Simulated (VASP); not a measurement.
# NaPbBr3 (Amm2) in VASP: further runs

NaPbBr3 is run at these levels: PBE; tasks: single point, relaxation of cell and atoms.

Program: VASP 6.6.1. These are calculated values, not measurements. Logs are shortened: lines on timing, memory, paths and dates and some standing lists are left out, and cuts for length are marked.

**1. The cell of the first run**

Symmetry: Amm2, No. 38, orthorhombic system. Conventional cell: a = 5.899 Å, b = 8.052 Å, c = 9.255 Å, α = 90.00°, β = 90.00°, γ = 90.00°. Na (site symmetry mm2) has 5 Br at 2.82 to 3.47 Å within 3.7 Å. Pb (site symmetry mm2) has 6 Br at 2.89 to 3.32 Å within 3.8 Å. Br (site symmetry mm2) has 1 Na at 2.82 Å and 2 Pb at 2.96 Å within 3.7 Å. Br (site symmetry m) has 2 Pb at 2.89 to 3.32 Å and 2 Na at 3.47 Å and 1 Br at 3.59 Å within 3.8 Å.

**2. Single point, PBE**

File INCAR:

```
SYSTEM = NaPbBr3
PREC = Accurate
ENCUT = 520
EDIFF = 1E-6
ISMEAR = 0
SIGMA = 0.01
LREAL = .False.
LASPH = .True.
NELM = 60
ALGO = Normal
ISIF = 2
LWAVE = .False.
LCHARG = .False.
GGA = PE
NBANDS = 29
```

File KPOINTS:

```
Automatic mesh
0
Gamma
  4 4 4
  0 0 0
```

File POSCAR:

```
NaPbBr3
1.0
    5.8993006588      0.0000000000      0.0000000000
    0.0000000000      4.0257543089      4.6277046888
    0.0000000000     -4.0257543089      4.6277046888
Na Pb Br
1 1 3
Direct
    0.0000000000      0.1676472139      0.1676472139
    0.5000000000      0.5038120869      0.5038120869
    0.0000000000      0.4725672972      0.4725672972
    0.5000000000      0.9794091932      0.4255628157
    0.5000000000      0.4255628157      0.9794091932
```

Potentials or basis: VASP PAW PBE potentials, release 64 (Na_pv, Pb_d, Br).

The run is started by

```sh
$ cat potpaw_PBE.64/Na_pv/POTCAR potpaw_PBE.64/Pb_d/POTCAR potpaw_PBE.64/Br/POTCAR > POTCAR
$ mpirun -np 1 vasp_std > vasp.out
```

OUTCAR:

```text
SYSTEM = NaPbBr3
   PREC = Accurate
   ENCUT = 520
   EDIFF = 1E-6
   ISMEAR = 0
   LREAL = .False.
   LASPH = .True.
   NELM = 60
   ISIF = 2
   GGA = PE

 ion  position               nearest neighbor table
   1  0.000  0.168  0.168-
   2  0.500  0.504  0.504-   4 2.89   5 2.89   3 2.96   3 2.96   4 3.32   5 3.32
   3  0.000  0.473  0.473-   2 2.96   2 2.96
   4  0.500  0.979  0.426-   2 2.89   2 3.32
   5  0.500  0.426  0.979-   2 2.89   2 3.32

  LATTYP: Found a base centered orthorhombic cell.
 ALAT       =     8.0515086178
 B/A-ratio  =     1.1495248676
 C/A-ratio  =     0.7326950686

  Lattice vectors:

 A1 = (   0.0000000000,   4.0257543089,  -4.6277046888)
 A2 = (   0.0000000000,   4.0257543089,   4.6277046888)
 A3 = (   5.8993006588,   0.0000000000,   0.0000000000)

Analysis of symmetry for initial positions (statically):
=====================================================================
 Subroutine PRICEL returns:
 Original cell was already a primitive cell.

 Routine SETGRP: Setting up the symmetry group for a
 base centered orthorhombic supercell.

 Subroutine GETGRP returns: Found  4 space group operations
 (whereof  4 operations were pure point group operations)
 out of a pool of  8 trial point group operations.

The static configuration has the point symmetry C_2v.

Analysis of symmetry for dynamics (positions and initial velocities):
=====================================================================
 Subroutine PRICEL returns:
 Original cell was already a primitive cell.

 Routine SETGRP: Setting up the symmetry group for a
 base centered orthorhombic supercell.

 Subroutine GETGRP returns: Found  4 space group operations
 (whereof  4 operations were pure point group operations)
 out of a pool of  8 trial point group operations.

The dynamic configuration has the point symmetry C_2v.

 Subroutine INISYM returns: Found  4 space group operations
 (whereof  4 operations are pure point group operations),
 and found     1 'primitive' translations

----------------------------------------------------------------------------------------

                                     Primitive cell

  volume of cell :     219.8080

  direct lattice vectors                    reciprocal lattice vectors
     5.899300659  0.000000000  0.000000000     0.169511618  0.000000000  0.000000000
     0.000000000  4.025754309  4.627704689     0.000000000  0.124200327  0.108044924
     0.000000000 -4.025754309  4.627704689     0.000000000 -0.124200327  0.108044924

  length of vectors
     5.899300659  6.133705931  6.133705931     0.169511618  0.164619035  0.164619035

  position of ions in fractional coordinates (direct lattice)
     0.000000000  0.167647214  0.167647214
     0.500000000  0.503812087  0.503812087
     0.000000000  0.472567297  0.472567297
     0.500000000  0.979409193  0.425562816
     0.500000000  0.425562816  0.979409193

  ion indices of the primitive-cell ions
   primitive index   ion index
                 1           1
                 2           2
                 3           3
                 4           4
                 5           5

----------------------------------------------------------------------------------------

 KPOINTS: Automatic mesh

Automatic generation of k-mesh.
 Grid dimensions read from file:
 generate k-points for:    4    4    4

 Generating k-lattice:

  Cartesian coordinates                     Fractional coordinates (reciprocal lattice)
     0.042377905  0.000000000  0.000000000     0.250000000  0.000000000  0.000000000
     0.000000000  0.031050082  0.027011231     0.000000000  0.250000000  0.000000000
     0.000000000 -0.031050082  0.027011231     0.000000000  0.000000000  0.250000000

  Length of vectors
     0.042377905  0.041154759  0.041154759

  Shift w.r.t. Gamma in fractional coordinates (k-lattice)
     0.000000000  0.000000000  0.000000000

 Subroutine IBZKPT returns following result:
 ===========================================

 Found     21 irreducible k-points:

 Following reciprocal coordinates:
            Coordinates               Weight
  0.000000  0.000000  0.000000      1.000000
  0.250000  0.000000  0.000000      2.000000
  0.500000  0.000000  0.000000      1.000000
  0.000000  0.250000  0.000000      4.000000
  0.250000  0.250000  0.000000      8.000000
  0.500000  0.250000  0.000000      4.000000
[... 13 lines left out ...]
  0.250000  0.500000  0.500000      2.000000
  0.500000  0.500000  0.500000      1.000000
   k-points           NKPTS =     21   k-points in BZ     NKDIM =     21   number of bands    NBANDS=     29
   number of dos      NEDOS =    301   number of ions     NIONS =      5
   total plane-waves  NPLWV = 110592
   dimension x,y,z NGX =    48 NGY =   48 NGZ =   48
   dimension x,y,z NGXF=    96 NGYF=   96 NGZF=   96
   ions per type =               1   1   3
   NGX,Y,Z   is equivalent  to a cutoff of  13.53, 13.01, 13.01 a.u.
   NGXF,Y,Z  is equivalent  to a cutoff of  27.05, 26.02, 26.02 a.u.
 SYSTEM =  NaPbBr3
   PREC   = accura    normal or accurate (medium, high low for compatibility)
   ISTART =      0    job   : 0-new  1-cont  2-samecut
   ICHARG =      2    charge: 1-file 2-atom 10-const
   ISPIN  =      1    spin polarized calculation?
   LNONCOLLINEAR =      F non collinear calculations
   LSORBIT =      F    spin-orbit coupling
   LASPH  =      T    aspherical Exc in radial PAW
   ENCUT  =  520.0 eV  38.22 Ry    6.18 a.u.  10.97 11.40 11.40*2*pi/ulx,y,z
   NELM   =     60;   NELMIN=  2; NELMDL= -5     # of ELM steps
   EDIFF  = 0.1E-05   stopping-criterion for ELM
   LREAL  =      F    real-space projection
   EDIFFG = 0.1E-04   stopping-criterion for IOM
   NSW    =      0    number of steps for IOM
   IBRION =     -1    ionic relax: 0-MD 1-quasi-New 2-CG
   NFREE  =      0    steps in history (QN), initial steepest desc. (CG)
   ISIF   =      2    stress and relaxation
   ISYM   =      2    0-nonsym 1-usesym 2-fastsym
   POTIM  = 0.5000    time-step for ionic-motion
   TEBEG  =    0.0;   TEEND  =   0.0 temperature during run
   PSTRESS=    0.0 pullay stress
   NELECT =      42.0000    total number of electrons
   NUPDOWN=      -1.0000    fix difference up-down
   EMIN   =  10.00;   EMAX   =-10.00  energy-range for DOS
   EFERMI =   0.00;   METHOD = LEGACY
   ISMEAR =     0;   SIGMA  =   0.01  broadening in eV -4-tet -1-fermi 0-gaus
   EFERMI_NEDOS =   21; number of points for ismear=-14 and -15
   IALGO  =     38    algorithm
   IMIX   =      4    mixing-type and parameters
     AMIX     =   0.40;   BMIX     =  1.00
     AMIX_MAG =   1.60;   BMIX_MAG =  1.00
  volume/ion in A,a.u.               =      43.96       296.67
  Fermi-wavevector in a.u.,A,eV,Ry     =   0.942924  1.781868 12.097022  0.889106
  Thomas-Fermi vector in A             =   2.070581
   LORBIT       =      0    0 simple, 1 ext, 2 COOP (PROOUT), +10 PAW based schemes
   GGA     = PE    functional components
   LHFCALC =     F    Hartree Fock is set to
   AEXX    =    0.0000 exact exchange contribution
   IVDW    =     0    specifies the selected vdW correction
   LEPSILON=     F    determine dielectric tensor
   LRPA    =     F    only Hartree local field effects (RPA)
 non-spin polarized calculation
 Gauss-broadening in eV      SIGMA  =   0.01
  energy-cutoff  :      520.00
  volume of cell :      219.81
 maximum number of plane-waves:      5954
 NGX is ok and might be reduce to    48
   NGX = 21   NGY = 23   NGZ = 23

 number of electron      41.9999990 magnetization

 Free energy of the ion-electron system (eV)
  ---------------------------------------------------
  ext. energy  EPLUGINS =         0.00000000
  ---------------------------------------------------
  free energy    TOTEN  =       -15.18622480 eV

  energy without entropy =      -15.18622480  energy(sigma->0) =      -15.18622480

 E-fermi :  -0.6180     XC(G=0):  -6.5261

 val. band max:       -0.6853020928   @ k =   0.5000   0.5000   0.5000
 cond. band min:       1.6540999578   @ k =   0.5000   0.5000   0.5000
 fundamental gap:      2.3394020507
 Fermi energy:        -0.6179914898

 k-point     1 :       0.0000    0.0000    0.0000
  band No.  band energies     occupation
      1     -24.3825      2.00000
      2     -24.3794      2.00000
      3     -24.3596      2.00000
      4     -16.9706      2.00000
      5     -16.9144      2.00000
      6     -16.8493      2.00000
[... 21 lines left out ...]
     28       6.4085      0.00000
     29       6.5147      0.00000

 k-point     2 :       0.2500    0.0000    0.0000
  band No.  band energies     occupation
      1     -24.3824      2.00000
      2     -24.3794      2.00000
      3     -24.3597      2.00000
      4     -16.9420      2.00000
      5     -16.9144      2.00000
      6     -16.8503      2.00000
[... 21 lines left out ...]
     28       6.2565      0.00000
     29       6.7508      0.00000

 k-point     3 :       0.5000    0.0000    0.0000
  band No.  band energies     occupation
      1     -24.3824      2.00000
      2     -24.3794      2.00000
      3     -24.3598      2.00000
      4     -16.9144      2.00000
      5     -16.9120      2.00000
      6     -16.8520      2.00000
[... 21 lines left out ...]
     28       6.5465      0.00000
     29       6.8413      0.00000

 k-point     4 :       0.0000    0.2500    0.0000
  band No.  band energies     occupation
      1     -24.3825      2.00000
      2     -24.3794      2.00000
      3     -24.3596      2.00000
      4     -16.9682      2.00000
      5     -16.9062      2.00000
      6     -16.8494      2.00000
[... 501 lines left out ...]
     28       6.2903      0.00000
     29       7.0164      0.00000

 k-point    20 :       0.2500    0.5000    0.5000
  band No.  band energies     occupation
      1     -24.3825      2.00000
      2     -24.3794      2.00000
      3     -24.3597      2.00000
      4     -16.9306      2.00000
      5     -16.8798      2.00000
      6     -16.8507      2.00000
[... 21 lines left out ...]
     28       6.6245      0.00000
     29       7.0687      0.00000

 k-point    21 :       0.5000    0.5000    0.5000
  band No.  band energies     occupation
      1     -24.3824      2.00000
      2     -24.3794      2.00000
      3     -24.3598      2.00000
      4     -16.8991      2.00000
      5     -16.8798      2.00000
      6     -16.8524      2.00000
[... 21 lines left out ...]
     28       6.7649      0.00000
     29       6.8314      0.00000

------------------------ aborting loop because EDIFF is reached ----------------------------------------

  FORCE on cell =-STRESS in cart. coord.  units (eV):
  Direction    XX          YY          ZZ          XY          YZ          ZX
  --------------------------------------------------------------------------------------
  -------------------------------------------------------------------------------------
  Total       -0.0270177     -0.0239184     -0.0140235      0.0000000      0.0000000      0.0000000
  in kB       -0.1969313     -0.1743409     -0.1022174      0.0000000      0.0000000      0.0000000
  external PRESSURE =      -0.1578299 kB  Pullay stress =       0.0000000 kB

 VOLUME and BASIS-vectors are now :
 -----------------------------------------------------------------------------
  energy-cutoff  :      520.00
  volume of cell :      219.81
      direct lattice vectors                 reciprocal lattice vectors
     5.899300659  0.000000000  0.000000000     0.169511618  0.000000000  0.000000000
     0.000000000  4.025754309  4.627704689     0.000000000  0.124200327  0.108044924
     0.000000000 -4.025754309  4.627704689     0.000000000 -0.124200327  0.108044924

 POSITION                                       TOTAL-FORCE (eV/Angst)
 -----------------------------------------------------------------------------------
      0.00000      0.00000      1.55164         0.000000      0.000000     -0.002358
      2.94965      0.00000      4.66299         0.000000      0.000000     -0.002557
      0.00000      0.00000      4.37380         0.000000      0.000000      0.003696
      2.94965      2.22965      6.50180         0.000000      0.001534      0.000609
      2.94965     -2.22965      6.50180         0.000000     -0.001534      0.000609
 -----------------------------------------------------------------------------------
    total drift:                                0.000000     -0.000000     -0.000731

  FREE ENERGIE OF THE ION-ELECTRON SYSTEM (eV)
  ---------------------------------------------------
  free  energy   TOTEN  =       -15.1862248009 eV

  energy  without entropy=      -15.1862248009  energy(sigma->0) =      -15.18622480
```

Wall time 3 min (1 thread of Intel Xeon 8259CL, shared host); peak memory 0.4 GiB.

Results:

```yaml
Free_energy: -15.1862 eV
Pressure: 0.0 GPa
Largest_force: 0.004 eV/Å
Band_gap_on_the_k_mesh: 2.34 eV
```

Forces on the atoms (eV/Å):
```
Na   0.000  0.000 -0.002
Pb   0.000  0.000 -0.003
Br   0.000  0.000  0.004
Br   0.000  0.002  0.001
Br   0.000 -0.002  0.001
```

Caveat: spin-orbit coupling is left out, which moves the levels of the heavy elements.

**3. Relaxation of cell and atoms, PBE**

This run uses another cell than the first one, of 43.82 Å³/atom.

File INCAR:

```
PREC = Accurate ; ENCUT = 600
EDIFF = 1E-6 ; ISMEAR = 0
SIGMA = 0.01 ; LREAL = F
LASPH = T ; NELM = 80
ALGO = Normal ; ISIF = 3
LWAVE = F ; LCHARG = F
GGA = PE ; IBRION = 2
NSW = 80 ; EDIFFG = -0.001
```

File KPOINTS:

```
Automatic mesh
0
Gamma
  4 4 4
```

File POSCAR:

```
NaPbBr3
1.0
    5.9028660158      0.0000000000      0.0000000000
    0.0000000000      4.0404027501      4.5933044598
    0.0000000000     -4.0404027501      4.5933044598
Na Pb Br
1 1 3
Direct
    0.0000000000      0.1666348443      0.1666348443
    0.5000000000      0.5033334647      0.5033334647
    0.0000000000      0.4739278377      0.4739278377
    0.5000000000      0.9803346429      0.4247678173
    0.5000000000      0.4247678173      0.9803346429
```

Potentials or basis: VASP PAW PBE potentials, release 64 (Na_pv, Pb_d, Br).

The run is started by

```sh
$ cat potpaw_PBE.64/Na_pv/POTCAR potpaw_PBE.64/Pb_d/POTCAR potpaw_PBE.64/Br/POTCAR > POTCAR
$ mpirun -np 1 vasp_std > vasp.out
```

Wall time 32 min (1 thread of Intel Xeon 8259CL, shared host); peak memory 0.45 GiB.

The run converged. Its results:

```
Free energy                           : -15.1861 eV
Relaxed volume                        : 43.90 Å³/atom
Relaxed cell                          : a = 5.900 Å, b = 6.128 Å, c = 6.128 Å, α = 82.18°, β = 90.00°, γ = 90.00°
Space group after relaxing (to 0.1 Å) : Amm2 (No. 38)
Energy gained by relaxing             : 0.0 meV/atom
Ionic steps                           : 34
Pressure after relaxing               : 0.0 GPa
Band gap on the k mesh                : 2.33 eV
```

The path:
| step | energy change (eV) | largest force (eV/Å) | pressure (GPa) | volume (Å³) |
| --- | --- | --- | --- | --- |
| 1 | 0.0000 | 0.0022 | 0.00 | 219.10 |
| 2 | 0.0000 | 0.0019 | 0.00 | 219.13 |
| 3 | 0.0000 | 0.0059 | -0.01 | 219.24 |
| 4 | 0.0000 | 0.0061 | 0.00 | 219.20 |
| 5 | 0.0000 | 0.0074 | 0.01 | 219.12 |
| 6 | -0.0001 | 0.0068 | 0.00 | 219.14 |
| 7 | -0.0001 | 0.0053 | 0.00 | 219.21 |
| 8 | -0.0001 | 0.0051 | 0.00 | 219.22 |
| 9 | -0.0001 | 0.0036 | 0.00 | 219.25 |
| 10 | -0.0001 | 0.0008 | 0.00 | 219.34 |
| 11 | -0.0001 | 0.0085 | 0.01 | 219.52 |
| 12 | -0.0001 | 0.0033 | 0.01 | 219.41 |
| 13 | -0.0001 | 0.0039 | -0.01 | 219.64 |
| 14 | -0.0001 | 0.0012 | -0.01 | 219.54 |
| 15 | -0.0001 | 0.0021 | 0.00 | 219.48 |
| 16 | -0.0001 | 0.0017 | -0.01 | 219.47 |
| 17 | -0.0001 | 0.0028 | 0.00 | 219.44 |
| 18 | -0.0001 | 0.0040 | 0.00 | 219.46 |
| 19 | -0.0001 | 0.0042 | 0.01 | 219.47 |
| 20 | -0.0001 | 0.0031 | 0.00 | 219.47 |
| 21 | -0.0001 | 0.0018 | -0.01 | 219.56 |
| 22 | -0.0001 | 0.0024 | 0.00 | 219.53 |
| 23 | -0.0001 | 0.0024 | 0.00 | 219.52 |
| 24 | -0.0001 | 0.0006 | 0.00 | 219.48 |
| 25 | -0.0001 | 0.0008 | 0.00 | 219.46 |
| 26 | -0.0001 | 0.0013 | 0.01 | 219.47 |
| 27 | -0.0001 | 0.0013 | 0.00 | 219.48 |
| 28 | -0.0001 | 0.0011 | 0.00 | 219.48 |
| 29 | -0.0001 | 0.0007 | 0.00 | 219.46 |
| 30 | -0.0001 | 0.0008 | 0.00 | 219.44 |
| 31 | -0.0001 | 0.0016 | 0.01 | 219.45 |
| 32 | -0.0001 | 0.0016 | 0.01 | 219.46 |
| 33 | -0.0001 | 0.0014 | 0.00 | 219.46 |
| 34 | -0.0001 | 0.0009 | 0.00 | 219.49 |

Final structure:
```yaml
crystal:
  lattice:
    - [5.89993, 0.00000, 0.00000]
    - [0.00000, 4.02742, 4.61858]
    - [0.00000, -4.02742, 4.61858]
  atoms:
    - { symbol: Na, position: [0.00000, 0.16747, 0.16747] }
    - { symbol: Pb, position: [0.50000, 0.50341, 0.50341] }
    - { symbol: Br, position: [0.00000, 0.47325, 0.47325] }
    - { symbol: Br, position: [0.50000, 0.97960, 0.42527] }
    - { symbol: Br, position: [0.50000, 0.42527, 0.97960] }
```

Levels at points of the mesh, in eV from the valence-band top:
```tsv
k point	band 17	band 18	band 19	band 20	band 21	band 22	band 23	band 24	band 25
(0.00, 0.00, 0.00)	-1.40	-1.40	-1.40	-1.29	-0.81	3.16	4.85	5.54	5.64
(0.50, 0.00, 0.00)	-1.69	-1.41	-1.38	-0.81	-0.80	3.04	4.44	4.64	5.12
(0.00, 0.50, 0.00)	-1.56	-1.46	-1.28	-1.17	-0.80	3.20	4.16	5.03	5.29
(0.50, 0.50, 0.00)	-1.67	-1.54	-1.23	-1.06	-0.17	2.72	2.73	4.79	4.91
(0.00, 0.50, 0.50)	-1.62	-1.49	-1.37	-0.67	-0.53	2.81	3.09	4.52	5.49
(0.50, 0.50, 0.50)	-1.58	-1.16	-0.97	-0.68	0.00	2.33	2.44	2.60	4.32
```

Caveat: spin-orbit coupling is left out, which moves the levels of the heavy elements.
